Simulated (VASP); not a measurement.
All values below come from PBEsol GGA, VASP's PBE PAW potentials (set 64) (plane waves; VASP). Each cell was relaxed at this level, without spin-orbit coupling.

### Question
Which of these comes out without a gap?
(A) ZrSi2, Cmcm (63)
(B) InP, F-43m (216)
(C) MgSe, Fm-3m (225)
(D) AgI, P6_3mc (186)

### Answer
A, ZrSi2, Cmcm (63). The others have gaps of 1.77 eV (MgSe, Fm-3m (225)), 0.57 eV (InP, F-43m (216)), 1.23 eV (AgI, P6_3mc (186)).
